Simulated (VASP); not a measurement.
Method: PBEsol GGA, VASP's PBE PAW potentials (set 64) (plane waves; VASP).

A VASP calculation is set up with these files.

### POSCAR
```
Ta
1
   -1.6420121129     1.6420121129     1.6420121129
    1.6420121129    -1.6420121129     1.6420121129
    1.6420121129     1.6420121129    -1.6420121129
Ta
1
Direct
  0.0000000000   0.0000000000   0.0000000000
```

### KPOINTS
```
k-points along high-symmetry lines
15
Line-mode
Reciprocal
  0.000000   0.000000   0.000000 ! GAMMA
  0.500000  -0.500000   0.500000 ! H

  0.500000  -0.500000   0.500000 ! H
  0.000000  -0.000000   0.500000 ! N

  0.000000  -0.000000   0.500000 ! N
  0.000000   0.000000   0.000000 ! GAMMA

  0.000000   0.000000   0.000000 ! GAMMA
  0.250000   0.250000   0.250000 ! P

  0.250000   0.250000   0.250000 ! P
  0.500000  -0.500000   0.500000 ! H

  0.250000   0.250000   0.250000 ! P
  0.000000  -0.000000   0.500000 ! N
```

INCAR:
```
# general
SYSTEM   =  Ta
PREC     =  Accurate
ENCUT    =  520
LREAL    =  .False.
LASPH    =  .True.
ICHARG   =  11

# electronic loop
EDIFF    =  1E-7
NELM     =  100
ALGO     =  Normal
LMAXMIX  =  6

# smearing
ISMEAR   =  0
SIGMA    =  0.05

# functional
GGA      =  PS

# output
LWAVE    =  .False.
LCHARG   =  .False.
LORBIT   =  11
```

POTCAR, in this order: Ta_pv (PBE.64 set). Program: vasp_std. Read from the step before: CHGCAR.

The resulting files:

**OSZICAR**
```
       N       E                     dE             d eps       ncg     rms          rms(c)
DAV:   1     0.476287174131E+02    0.47629E+02   -0.66282E+03  1628   0.117E+03
DAV:   2    -0.125664216304E+02   -0.60195E+02   -0.59129E+02  2012   0.252E+02
DAV:   3    -0.132076268113E+02   -0.64121E+00   -0.62338E+00  2038   0.263E+01
DAV:   4    -0.132222676628E+02   -0.14641E-01   -0.59200E-02  1902   0.169E+00
DAV:   5    -0.132224120688E+02   -0.14441E-03   -0.14428E-03  1916   0.142E-01
DAV:   6    -0.132224134348E+02   -0.13661E-05   -0.13660E-05  2074   0.115E-02
DAV:   7    -0.132224134672E+02   -0.32337E-07   -0.32091E-07  1787   0.114E-03
   1 F= -.13222413E+02 E0= -.13219656E+02  d E =-.551449E-02
```

### OUTCAR
```
 val. band max:        6.1365266404   @ k =   0.0000   0.0000   0.0357

 cond. band min:       6.1576932889   @ k =   0.0357  -0.0357   0.0357



 k-point     1 :       0.0000    0.0000    0.0000
  band No.  band energies     occupation
      1     -27.5036      2.00000
      2     -27.5036      2.00000
      3     -27.5036      2.00000
      4      -2.5361      2.00000
      5       6.1753      0.32645
      6       6.1753      0.32645
      7       6.1753      0.32645
      8       9.5071      0.00000
      9       9.5071      0.00000

 k-point     2 :       0.0357   -0.0357    0.0357
  band No.  band energies     occupation
      1     -27.5275      2.00000
      2     -27.5141      2.00000
      3     -27.5141      2.00000
      4      -2.4185      2.00000
      5       6.1577      0.62978
      6       6.1577      0.62977
      7       6.2306      0.01099
      8       9.3049      0.00000
      9       9.5747      0.00000

 k-point     3 :       0.0714   -0.0714    0.0714
  band No.  band energies     occupation
      1     -27.5957      2.00000
      2     -27.5451      2.00000
      3     -27.5451      2.00000
      4      -2.0733      2.00000
      5       6.1165      1.50481
      6       6.1165      1.50480
      7       6.3953      0.00000
      8       8.7543      0.00000
      9       9.7691      0.00000

 k-point     4 :       0.1071   -0.1071    0.1071
  band No.  band energies     occupation
      1     -27.6985      2.00000
      2     -27.5952      2.00000
      3     -27.5952      2.00000
      4      -1.5230      2.00000
      5       6.0826      1.89923
      6       6.0826      1.89923
      7       6.6672      0.00000
      8       7.9772      0.00000
      9      10.0614      0.00000

 k-point     5 :       0.1429   -0.1429    0.1429
  band No.  band energies     occupation
      1     -27.8223      2.00000
      2     -27.6622      2.00000
      3     -27.6622      2.00000
      4      -0.8044      2.00000
...
```

The density is held fixed in this step, so its total energy and stress have no physical meaning. Ta is a metal: the printed band maximum and minimum are only levels next to the Fermi level at the sampled points, not the edges of a gap. The Fermi level and occupations here come from the points on the path alone; the true ones need a uniform k-mesh. Unless said otherwise, spin-orbit coupling is left out, though it shifts the bands of the heavy elements here.

The crystal is elemental Ta in the bcc structure. It was relaxed first.
